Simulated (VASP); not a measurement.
A hop in W (bcc): W adatom between hollow sites of the close-packed face, in a supercell of 37 atoms. Nudged elastic band with 3 images between relaxed ends, without a climbing image, so the barrier is a lower bound. These are PBE GGA, VASP's PBE PAW potentials (set 64) (plane waves; VASP) values and carry that method's errors. Settings: PREC = Normal, LREAL = Auto, ISYM = 0, 400 eV cut-off, 3×3×1 Monkhorst-Pack mesh, first-order Methfessel-Paxton smearing of 0.10 eV, potentials W.

The cell holds a wide vacuum, so values per volume refer to the whole cell.

First end (POSCAR):

```
W37
1.0
     9.517349    0.000000    0.000000
     4.758674    6.729782    0.000000
     0.000000    0.000000   20.784938
W
37
Direct
     0.831654    0.334370    0.341571
     0.167267    0.334454    0.341546
     0.499538    0.334365    0.341201
     0.833494    0.666260    0.341897
     0.166786    0.667849    0.341749
     0.498669    0.667849    0.341752
     0.832196    0.000781    0.341729
     0.165322    0.002631    0.341896
     0.500357    0.000745    0.341732
     0.999729    0.001028    0.445717
     0.332541    0.001018    0.445715
     0.665632    0.002037    0.445777
     0.999185    0.335022    0.445956
     0.331964    0.334996    0.445309
     0.666449    0.335065    0.445333
     0.998464    0.669123    0.445749
     0.332613    0.668021    0.445835
     0.665690    0.669128    0.445758
     0.835023    0.336056    0.553149
     0.162377    0.335927    0.553110
     0.498759    0.335943    0.553248
     0.829921    0.673470    0.554864
     0.164772    0.668825    0.554380
     0.499688    0.668847    0.554397
     0.832472    0.003350    0.554459
     0.167367    0.998605    0.554815
     0.497615    0.003244    0.554451
     0.002060    0.996567    0.658939
     0.334712    0.996457    0.658941
     0.661116    0.011223    0.664713
     0.998505    0.336461    0.655707
     0.329140    0.336483    0.659020
     0.667627    0.336590    0.659072
     0.994587    0.676830    0.658893
     0.335386    0.662376    0.664655
     0.661924    0.676834    0.658929
     0.497733    0.337838    0.746956
```

Last end:

```
W37
1.0
     9.517349    0.000000    0.000000
     4.758674    6.729782    0.000000
     0.000000    0.000000   20.784938
W
37
Direct
     0.831913    0.335007    0.341757
     0.165085    0.336641    0.341878
     0.499834    0.335133    0.341735
     0.831184    0.668575    0.341624
     0.166884    0.668590    0.341611
     0.499060    0.668483    0.341253
     0.833081    0.000528    0.341986
     0.166350    0.002216    0.341839
     0.498145    0.002202    0.341812
     0.998423    0.002766    0.445750
     0.332411    0.001857    0.445811
     0.665434    0.002789    0.445728
     0.999600    0.334731    0.445756
     0.332481    0.334804    0.445730
     0.665577    0.335625    0.445830
     0.998957    0.668747    0.445974
     0.331958    0.668698    0.445266
     0.665982    0.668683    0.445259
     0.832604    0.336299    0.554387
     0.167461    0.331761    0.554845
     0.497769    0.336315    0.554377
     0.835143    0.669016    0.553154
     0.162409    0.669052    0.553137
     0.498763    0.669072    0.553311
     0.830163    0.006297    0.554775
     0.164984    1.001801    0.554378
     0.499860    0.001807    0.554379
    -0.005155    1.009525    0.658896
     0.336056    0.994480    0.664616
     0.662307    0.009537    0.658882
     1.002651    0.329005    0.658942
     0.335032    0.328994    0.658955
     0.661400    0.343836    0.664575
     0.998683    0.669328    0.655742
     0.329219    0.669218    0.659024
     0.668113    0.669160    0.659031
     0.498511    0.669419    0.746916
```

Predict the energy profile and the barrier.

| image | path length (Å) | E − E(first end) (eV) |
|---|---|---|
| 0 | 0.00 | 0.000 |
| 1 | 0.75 | 0.394 |
| 2 | 1.50 | 0.921 |
| 3 | 2.26 | 0.376 |
| 4 | 3.01 | -0.001 |
The highest image is number 2 (counting the first end as 0), 1.50 Å along the path. The barrier is 0.92 eV forward and 0.92 eV back; the ends differ by 0.00 eV.

The cell is a thin slab with vacuum, built from W (bcc): W adatom between hollow sites of the close-packed face.
